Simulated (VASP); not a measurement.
Output of a VASP run:

**OSZICAR**
```
       N       E                     dE             d eps       ncg     rms          rms(c)
DAV:   1     0.168596626083E+03    0.16860E+03   -0.10486E+04  2720   0.145E+03
DAV:   2    -0.130994170030E+02   -0.18170E+03   -0.17512E+03  3134   0.496E+02
DAV:   3    -0.233539501084E+02   -0.10255E+02   -0.98253E+01  3781   0.996E+01
DAV:   4    -0.239754784903E+02   -0.62153E+00   -0.61871E+00  4052   0.247E+01
DAV:   5    -0.240006801689E+02   -0.25202E-01   -0.25188E-01  4006   0.370E+00    0.125E+01
DAV:   6    -0.207075728816E+02    0.32931E+01   -0.16026E+01  4298   0.383E+01    0.459E+00
DAV:   7    -0.205485024226E+02    0.15907E+00   -0.90079E-01  3949   0.105E+01    0.265E+00
DAV:   8    -0.205353694637E+02    0.13133E-01   -0.19388E-01  3790   0.478E+00    0.823E-01
DAV:   9    -0.205317327209E+02    0.36367E-02   -0.36439E-02  3676   0.199E+00    0.473E-01
DAV:  10    -0.205318011817E+02   -0.68461E-04   -0.25464E-03  4027   0.633E-01    0.161E-01
DAV:  11    -0.205316909374E+02    0.11024E-03   -0.73387E-04  3634   0.278E-01    0.375E-02
DAV:  12    -0.205316895869E+02    0.13504E-05   -0.39806E-05  3547   0.757E-02    0.756E-03
DAV:  13    -0.205316898820E+02   -0.29501E-06   -0.30990E-06  4428   0.247E-02    0.751E-03
DAV:  14    -0.205316902141E+02   -0.33211E-06   -0.27852E-07  2647   0.672E-03    0.970E-04
DAV:  15    -0.205316902438E+02   -0.29771E-07   -0.53164E-08  1777   0.395E-03
   1 F= -.21250129E+02 E0= -.21249908E+02  d E =-.663315E-03
```

File OUTCAR:
```
------------------------ aborting loop because EDIFF is reached ----------------------------------------
  Edisp (eV):   -0.71844
  FORCE on cell =-STRESS in cart. coord.  units (eV):
  Direction    XX          YY          ZZ          XY          YZ          ZX
  --------------------------------------------------------------------------------------
  Total      -1.18619    -1.18619    -1.18619     0.00000     0.00000    -0.00000
  in kB     -87.38371   -87.38371   -87.38371     0.00000     0.00000    -0.00000
  external pressure =      -87.38 kB  Pullay stress =        0.00 kB
  volume of cell :       21.75
      direct lattice vectors                 reciprocal lattice vectors
     0.000000000  2.215482227  2.215482227    -0.225684501  0.225684501  0.225684501
     2.215482227  0.000000000  2.215482227     0.225684501 -0.225684501  0.225684501
     2.215482227  2.215482227  0.000000000     0.225684501  0.225684501 -0.225684501
  FREE ENERGIE OF THE ION-ELECTRON SYSTEM (eV)
  ---------------------------------------------------
  free  energy   TOTEN  =       -21.2501294560 eV

  energy  without entropy=      -21.2494661411  energy(sigma->0) =      -21.24990835
```
(Selected blocks of OUTCAR.)

POSCAR:
```
NbN
1
    0.0000000000     2.2154822272     2.2154822272
    2.2154822272     0.0000000000     2.2154822272
    2.2154822272     2.2154822272     0.0000000000
Nb N
1 1
Direct
  0.0000000000   0.0000000000   0.0000000000
  0.5000000000   0.5000000000   0.5000000000
```

Q: Reconstruct the remaining input files.

A: This is not unique; one that fits is the input of the run itself, PBE GGA with D4 dispersion, plane waves, VASP's PBE PAW potentials (set 64).

INCAR:
```
ALGO = Normal
EDIFF = 1E-7
ENCUT = 520
GGA = PE
ISIF = 2
ISMEAR = 1
IVDW = 13
LASPH = T
LCHARG = F
LMAXMIX = 4
LREAL = F
LWAVE = F
NELM = 100
PREC = Accurate
SIGMA = 0.1
SYSTEM = NbN
```

KPOINTS:
```
kpoints
0
G
 14 14 14
0 0 0
```

POTCAR, in this order: Nb_sv N (PBE.64 set). Program: vasp_std.

The compound is NbN in the rock salt structure, the cubic δ form, which competes with hexagonal ones. This cell is one point of a volume scan, at 1.03 of the reference volume. VASP warned that the highest band is occupied, so more bands are needed.
